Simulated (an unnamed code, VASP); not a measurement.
# Cross-check of TaSe2 (2H-TaSe2 monolayer) between VASP and the unnamed code, part 2 of 2

Aim: how closely do two programs agree when they are given the same cell, functional and k mesh? Of the first pair: The structure shown is the start of the unnamed-code relaxation below; VASP solves that cell, so the two are compared at the walk's first step.

VASP 6.6.1 and the unnamed code.

So far: Set-up; the unnamed code: relaxation, PBE with D3(BJ).

**3. VASP: single point, PBE with D3(BJ), start cell, pair 1**

Level of this step: PBE with D3(BJ), zero-moment start; plane waves and PAW (Se, Ta_pv) (VASP).

The same cell, functional, mesh and smearing now go to VASP, with its own data sets.

Lines of VASP's logs that name or quote its potential files are left out.

Input file INCAR:

```
SYSTEM = TaSe2
PREC = Accurate
ENCUT = 400
EDIFF = 1E-06
NELM = 200
ISMEAR = -1
SIGMA = 0.05
LREAL = .FALSE.
ALGO = Normal
GGA = PE
IVDW = 12
NBANDS = 19
ISPIN = 2
MAGMOM = -0 -0 -0
LASPH = .TRUE.
LMAXMIX = 4
LORBIT = 11
LWAVE = .FALSE.
LCHARG = .FALSE.
ISIF = 2
LDIPOL = .TRUE.
IDIPOL = 3
DIPOL = 0.5 0.5 0.5
LVHAR = .TRUE.
GGA_COMPAT = .FALSE.
NELMDL = -8
KPAR = 2
```

Input file POSCAR:

```
TaSe2
1.0
    3.4700000000      0.0000000000      0.0000000000
   -1.7350000000      3.0051080000      0.0000000000
    0.0000000000      0.0000000000     38.5676870000
Se Ta
2 1
Direct
    0.3333332779      0.6666665557      0.4511548748
    0.3333332779      0.6666665557      0.5488451252
    0.0000000000      0.0000000000      0.5000000130
```

Input file KPOINTS:

```
Automatic mesh
0
Gamma
12 12 1
0 0 0
```

Potentials, in the order of the species: Se and Ta_pv (PBE family, release 64).

Command:

```
> mpirun -np 2 vasp_std
```

Numbers of over 12 decimals in the logs are rounded to 6 here.

What it wrote:

```text
[banner, memory and clock lines left out]
running    2 mpi-ranks, on    1 nodes
 distrk:  each k-point on    1 cores,    2 groups
 distr:  one band on    1 cores,    1 groups

 POSCAR found type information on POSCAR SeTa
 POSCAR found :  2 types and       3 ions
 LDA part: xc-table for (Slater+PW92), standard interpolation
 POSCAR, INCAR and KPOINTS ok, starting setup
 FFT: planning ... GRIDC
 FFT: planning ... GRID_SOFT
 FFT: planning ... GRID
 WAVECAR not read
 entering main loop
       N       E                     dE             d eps       ncg     rms          rms(c)
DAV:   1     0.108238794171E+03    0.10824E+03   -0.83492E+03  1876   0.664E+02
DAV:   2    -0.876625652986E+01   -0.11701E+03   -0.11319E+03  2043   0.148E+02
DAV:   3    -0.220369955480E+02   -0.13271E+02   -0.13145E+02  2102   0.485E+01
DAV:   4    -0.222328397061E+02   -0.19584E+00   -0.19504E+00  2067   0.709E+00
DAV:   5    -0.222358512163E+02   -0.30115E-02   -0.30081E-02  1900   0.843E-01
DAV:   6    -0.222359290054E+02   -0.77789E-04   -0.77785E-04  1931   0.132E-01
DAV:   7    -0.222359319720E+02   -0.29665E-05   -0.29664E-05  2006   0.232E-02
DAV:   8    -0.222359321017E+02   -0.12975E-06   -0.13009E-06  1886   0.426E-03    0.117E+01
DAV:   9    -0.210634748486E+02    0.11725E+01   -0.10096E+01  1632   0.139E+01    0.532E+00
DAV:  10    -0.209096181949E+02    0.15386E+00   -0.44719E+00  1552   0.781E+00    0.317E+00
DAV:  11    -0.207188751397E+02    0.19074E+00   -0.10017E+00  1770   0.452E+00    0.439E-01
DAV:  12    -0.207182641341E+02    0.61101E-03   -0.33340E-02  1664   0.970E-01    0.269E-01
DAV:  13    -0.207167588423E+02    0.15053E-02   -0.44483E-03  1822   0.389E-01    0.878E-02
DAV:  14    -0.207164201249E+02    0.33872E-03   -0.70893E-04  1948   0.151E-01    0.688E-02
[...]
DAV:  20    -0.207166619590E+02   -0.30281E-04   -0.14740E-06  1676   0.479E-03    0.237E-03
DAV:  21    -0.207167041684E+02   -0.42209E-04   -0.71429E-07  1619   0.298E-03    0.853E-04
DAV:  22    -0.207167274665E+02   -0.23298E-04   -0.11560E-06  1680   0.264E-03    0.745E-04
DAV:  23    -0.207167419550E+02   -0.14488E-04   -0.26767E-07  1596   0.166E-03    0.380E-04
DAV:  24    -0.207167497443E+02   -0.77893E-05   -0.15051E-07  1356   0.962E-04    0.329E-04
DAV:  25    -0.207167533912E+02   -0.36469E-05   -0.59854E-08  1446   0.708E-04    0.132E-04
DAV:  26    -0.207167559676E+02   -0.25764E-05   -0.43560E-08  1318   0.513E-04    0.125E-04
DAV:  27    -0.207167564604E+02   -0.49282E-06   -0.49264E-09  1028   0.215E-04
   1 F= -.21602180E+02 E0= -.21587015E+02  d E =-.303309E-01  mag=     0.0000
```

Parts of OUTCAR (step 3):

```text
ion  position               nearest neighbor table
   1  0.333  0.667  0.451-   3 2.75   3 2.75   3 2.75
   2  0.333  0.667  0.549-   3 2.75   3 2.75   3 2.75
   3  0.000  0.000  0.500-   2 2.75   2 2.75   2 2.75   1 2.75   1 2.75   1 2.75

  LATTYP: Found a hexagonal cell.
 ALAT       =     3.4700000000
 C/A-ratio  =    11.1146072046

 Subroutine GETGRP returns: Found 12 space group operations
 (whereof 12 operations were pure point group operations)

The static configuration has the point symmetry D_3h.

 Found     19 irreducible k-points:

   k-points           NKPTS =     19   k-points in BZ     NKDIM =     19   number of bands    NBANDS=     19

   dimension x,y,z NGX =    24 NGY =   24 NGZ =  252
   dimension x,y,z NGXF=    48 NGYF=   48 NGZF=  504

   ENCUT  =  400.0 eV  29.40 Ry    5.42 a.u.   5.66  5.66 62.89*2*pi/ulx,y,z

   NELECT =      23.0000    total number of electrons

 k-points in reciprocal lattice and weights: Automatic mesh
   0.00000000  0.00000000  0.00000000       0.007
   0.08333333  0.00000000  0.00000000       0.042
   0.16666667  0.00000000  0.00000000       0.042
   0.25000000  0.00000000  0.00000000       0.042
   0.33333333  0.00000000  0.00000000       0.042
   0.41666667  0.00000000  0.00000000       0.042
   0.50000000  0.00000000  0.00000000       0.021
   0.08333333  0.08333333  0.00000000       0.042
   0.16666667  0.08333333  0.00000000       0.083
[...]
0.33333333  0.25000000  0.00000000       0.083
   0.33333333  0.33333333  0.00000000       0.014

 dipolmoment           0.000000      0.000000     -0.000004 electrons x Angstroem

 average (electrostatic) potential at core
       1 -61.5716       2 -61.5716       3 -47.1524

 E-fermi :  -3.7283

 spin component 1
 k-point     1 :       0.0000    0.0000    0.0000
  band No.  band energies     occupation
    ...
      7      -5.7019      1.00000
      8      -4.8274      1.00000
      9      -4.8274      1.00000
     10      -3.9603      0.99043
     11      -3.9603      0.99043
     12      -3.5869      0.05580
     13      -1.0034      0.00000
     14      -1.0034      0.00000
     15      -0.7238      0.00000
     16      -0.7238      0.00000
    ...

 k-point     2 :       0.0833    0.0000    0.0000
  band No.  band energies     occupation
    ...
      7      -5.7587      1.00000
      8      -5.1676      1.00000
      9      -4.7590      1.00000
     10      -4.1680      0.99985
     11      -4.1171      0.99958
     12      -3.5895      0.05867
     13      -1.3347      0.00000
     14      -1.0665      0.00000
     15      -0.8837      0.00000
     16      -0.5861      0.00000
    ...

 k-point     3 :       0.1667    0.0000    0.0000
  band No.  band energies     occupation
    ...
      7      -5.9664      1.00000
      8      -5.9498      1.00000
      9      -4.7267      1.00000
     10      -4.5825      1.00000
     11      -4.4818      1.00000
     12      -3.6774      0.26546
     13      -1.7094      0.00000
     14      -1.1842      0.00000
     15      -0.9785      0.00000
     16      -0.2881      0.00000
    ...

 k-point     4 :       0.2500    0.0000    0.0000
  band No.  band energies     occupation
    ...
      8      -6.3947      1.00000
      9      -5.2611      1.00000
     10      -4.8863      1.00000
     11      -4.3795      1.00000
     12      -3.9417      0.98618
     13      -1.6993      0.00000
     14      -1.2059      0.00000
     15      -0.8003      0.00000
     16      -0.0062      0.00000
     17       1.5196      0.00000
    ...

 k-point     5 :       0.3333    0.0000    0.0000
  band No.  band energies     occupation
    ...
      8      -7.0556      1.00000
      9      -5.4971      1.00000
     10      -5.2251      1.00000
     11      -4.2411      0.99996
     12      -4.1840      0.99989
     13      -1.3492      0.00000
     14      -1.0344      0.00000
     15      -0.4982      0.00000
     16       0.1795      0.00000
     17       1.5132      0.00000
    ...

 k-point     6 :       0.4167    0.0000    0.0000
  band No.  band energies     occupation
    ...
      8      -7.0328      1.00000
      9      -5.5764      1.00000
     10      -5.4446      1.00000
     11      -4.2026      0.99992
     12      -4.1883      0.99990
     13      -0.8724      0.00000
     14      -0.7542      0.00000
     15      -0.2461      0.00000
     16       0.2716      0.00000
     17       1.0560      0.00000
    ...

 Edisp (eV)   -0.88542

  Total      -3.40001    -3.40001    -9.57334    -0.00000    -0.00000     0.00000
  in kB     -13.54495   -13.54495   -38.13827    -0.00000    -0.00000     0.00000
  external pressure =      -21.74 kB  Pullay stress =        0.00 kB

  energy-cutoff  :      400.00
  volume of cell :      402.17
      direct lattice vectors                 reciprocal lattice vectors
     3.470000000  0.000000000  0.000000000     0.288184438  0.166383371  0.000000000
    -1.735000000  3.005108000  0.000000000     0.000000000  0.332766742  0.000000000
     0.000000000  0.000000000 38.567687000     0.000000000  0.000000000  0.025928441

 POSITION                                       TOTAL-FORCE (eV/Angst)
 -----------------------------------------------------------------------------------
      0.00000      2.00340     17.40000         0.000000      0.000000      2.535037
      0.00000      2.00340     21.16769         0.000000     -0.000000     -2.535037
      0.00000      0.00000     19.28384        -0.000000     -0.000000      0.000000
 -----------------------------------------------------------------------------------
    total drift:                                0.000000      0.000242     -0.000457

  FREE ENERGIE OF THE ION-ELECTRON SYSTEM (eV)
  ---------------------------------------------------
  free  energy   TOTEN  =       -21.6021803732 eV

  energy  without entropy=      -21.5718494356  energy(sigma->0) =      -21.58701490

 vacuum level on the upper side and lower side of the slab         1.535         1.536

 total charge
# of ion       s       p       d       tot
------------------------------------------
    1        1.476   2.277   0.036   3.790
    2        1.476   2.277   0.036   3.790
    3        0.266   6.127   2.150   8.543
--------------------------------------------------
tot          3.218  10.681   2.223  16.123

 magnetization (x)
# of ion       s       p       d       tot
------------------------------------------
    1        0.000   0.000   0.000   0.000
    2        0.000   0.000   0.000   0.000
    3        0.000   0.000   0.000   0.000
--------------------------------------------------
tot          0.000   0.000   0.000   0.000

[... 3 further parts left out ...]
```

This run allows spin, but its moments start at zero, where symmetry between the spins tends to hold them. Its electron count is odd, so without a moment it is a metal by construction.

**4. Side by side**

Known differences besides the potentials themselves: the unnamed code cuts the interaction across the vacuum, VASP repeats the sheet with a dipole correction (LDIPOL); the data sets hold 45 valence electrons in the unnamed code (on its default PAW (the set named soft_2) files) and 23 in VASP; the cutoff is 420 eV in the unnamed code and 400 eV in VASP. Total energies have different zeros and are not compared.

Forces (eV/Å; atoms numbered as in POSCAR):

| atom | unnamed code x, y, z | VASP x, y, z |
| --- | --- | --- |
| Se1 | 0.000, 0.000, 2.482 | 0.000, 0.000, 2.535 |
| Se2 | 0.000, 0.000, -2.482 | 0.000, 0.000, -2.535 |
| Ta3 | 0.000, 0.000, 0.000 | 0.000, 0.000, 0.000 |

The forces differ by 25 meV/Å r.m.s., which is 2.1 % of the r.m.s. force of 1.195 eV/Å (both taken over all components). Moments aren't recorded for both runs of this pair, so they may hold unlike magnetic states. Where the cell holds vacuum, a pressure given here is an average over it and none of the material.

**5. The unnamed code: relaxation, PBE with D3(BJ)**

This run makes the geometry at which the two programs are then compared.

The structure compared here is the end of the unnamed-code relaxation.

This is the run of step 2 again, met here at its other cell.

**6. VASP: single point, PBE with D3(BJ), relaxed cell, pair 2**

The same cell, functional, mesh and smearing now go to VASP, with its own data sets.

INCAR is that of step 3.

Input file POSCAR:

```
TaSe2
1.0
    3.4370082782      0.0000000000      0.0000000000
   -1.7185041391      2.9765364820      0.0000000000
    0.0000000000      0.0000000000     38.5676871793
Se Ta
2 1
Direct
    0.3333333333      0.6666666667      0.4564325235
    0.3333333333      0.6666666667      0.5435674765
    0.0000000000      0.0000000000      0.5000000000
```

KPOINTS is that of step 3.

Command:

```
> mpirun -np 2 vasp_std
```

What it wrote:

```text
[... set-up lines as in an earlier step ...]
 entering main loop
       N       E                     dE             d eps       ncg     rms          rms(c)
DAV:   1     0.116665394575E+03    0.11667E+03   -0.84164E+03  1860   0.667E+02
DAV:   2    -0.874925341812E+01   -0.12541E+03   -0.12025E+03  2023   0.150E+02
DAV:   3    -0.222339371717E+02   -0.13485E+02   -0.13379E+02  2140   0.498E+01
DAV:   4    -0.224187494458E+02   -0.18481E+00   -0.18429E+00  2062   0.705E+00
[...]
DAV:  25    -0.212550662865E+02   -0.28570E-05   -0.42682E-08  1474   0.452E-04    0.177E-04
DAV:  26    -0.212550686413E+02   -0.23548E-05   -0.36830E-08  1380   0.516E-04    0.193E-04
DAV:  27    -0.212550690384E+02   -0.39706E-06   -0.34010E-09  1092   0.173E-04
   1 F= -.22199254E+02 E0= -.22189430E+02  d E =-.196481E-01  mag=    -0.0000
```

From OUTCAR (step 6):

```text
 Edisp (eV)   -0.94419

  Total       0.05734     0.05734     0.09145     0.00000    -0.00000     0.00000
  in kB       0.23283     0.23283     0.37136     0.00000    -0.00000     0.00000
  external pressure =        0.28 kB  Pullay stress =        0.00 kB

 POSITION                                       TOTAL-FORCE (eV/Angst)
 -----------------------------------------------------------------------------------
     -0.00000      1.98436     17.60355        -0.000000     -0.000000     -0.034040
     -0.00000      1.98436     20.96414        -0.000000     -0.000000      0.034040
      0.00000      0.00000     19.28384         0.000000      0.000000      0.000000
 -----------------------------------------------------------------------------------
    total drift:                                0.000000     -0.000000     -0.000000

  FREE ENERGIE OF THE ION-ELECTRON SYSTEM (eV)
  ---------------------------------------------------
  free  energy   TOTEN  =       -22.1992540666 eV

  energy  without entropy=      -22.1796059913  energy(sigma->0) =      -22.18943003

 magnetization (x)
# of ion       s       p       d       tot
------------------------------------------
    1        0.000   0.000  -0.000   0.000
    2        0.000   0.000  -0.000   0.000
    3       -0.000  -0.000  -0.000  -0.000
--------------------------------------------------
tot          0.000  -0.000  -0.000  -0.000

[... 1 part as in an earlier step ...]

[... 2 further parts left out ...]
[key lines of the parts left out:]
E-fermi :  -3.7822
```

**7. Differences**

What differs besides the data sets and the points named for the pairs above, as far as they apply: the data sets hold 45 valence electrons in the unnamed code (on its default PAW (the set named soft_2) files) and 23 in VASP. Total energies have different zeros and are not compared.

The largest component of a force difference here is 34 meV/Å. Where the cell holds vacuum, a pressure given here is an average over it and none of the material.

**8. Results**

```
r.m.s. force difference (single point, PBE with D3(BJ), start cell, pair 1)   : 2.1 % of the r.m.s. force
r.m.s. force difference (single point, PBE with D3(BJ), relaxed cell, pair 2) : 16 meV/Å
```

The r.m.s. force difference is 16 meV/Å (single point, PBE with D3(BJ), relaxed cell, pair 2), beyond the 12 meV/Å picked in this series as the mark of a large difference. The data sets hold unlike numbers of valence electrons (45 in the unnamed code and 23 in VASP), so part of the differences may come from the potentials. What causes the difference of the single point, PBE with D3(BJ), relaxed cell, pair 2 pair stays open here. Such differences can come from data sets, numerical settings and the points named under the comparisons, not from the functional's error against experiment.

[Lines on the potential files, build, host, timing and source positions are cut from VASP's logs without a mark.]

[Logs are printed without paths, hosts, clocks, repeated set-up lines and the standing remarks that a program may print on its own settings, such as how far it seeks lower states.]

[Hosts, paths, dates, database ids (printed as entryN), source tags and the programs' standing remarks are cut or masked in the printed files.]

[VASP runs that did not converge can be left out without a line of their own.]
